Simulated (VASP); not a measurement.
Input of a VASP 6.6.1 run:

File INCAR:

```
SYSTEM = TlB
PREC = Accurate
ENCUT = 600
EDIFF = 1E-6
ISMEAR = -1
SIGMA = 0.05
LREAL = .FALSE.
LASPH = .TRUE.
NELM = 60
ALGO = Normal
ISIF = 3
LWAVE = .FALSE.
LCHARG = .FALSE.
GGA = PE
IBRION = 2
NSW = 60
EDIFFG = -0.02
PSTRESS = 300
```

KPOINTS

```
Automatic mesh
0
G
  8 8 8
  0 0 0
```

POSCAR

```
TlB
1.0
    0.0000000000      2.9122838200      2.9122838200
    2.9122838200      0.0000000000      2.9122838200
    2.9122838200      2.9122838200      0.0000000000
Tl B
1 1
Direct
    0.7500000000      0.7500000000      0.7500000000
    0.0000000000      0.0000000000      0.0000000000
```

Potentials or basis: VASP PAW PBE potentials, release 64 (Tl_d, B).

Launch:

```sh
$ cat potpaw_PBE.64/Tl_d/POTCAR potpaw_PBE.64/B/POTCAR > POTCAR
$ mpirun -np 1 vasp_std > vasp.out
```

Problem. Predict the relaxed cell.

Solution. a = 3.534 Å, b = 3.534 Å, c = 3.534 Å, α = 60.00°, β = 60.00°, γ = 60.00°.

Problem. What does it give for the relaxed volume?

Solution. 15.61 Å³/atom.

Final structure:
```yaml
crystal:
  lattice:
    - [0.00000, 2.49911, 2.49911]
    - [2.49911, 0.00000, 2.49911]
    - [2.49911, 2.49911, 0.00000]
  atoms:
    - { symbol: Tl, position: [0.75000, 0.75000, 0.75000] }
    - { symbol: B, position: [0.00000, 0.00000, 0.00000] }
```

Caveat: the cell is relaxed towards a set pressure, so the enthalpy falls and the energy may rise; the volume moved by over 15 % at a fixed basis, so the end points are rough. The run has no spin-orbit coupling, so splittings on Tl are missing.

The PBE cell relaxation behind this (2 atoms in its input) took 94 s (wall time) on one MPI rank of Intel Xeon 6975P-C (Granite Rapids). The host was shared with other jobs, which can slow a run.
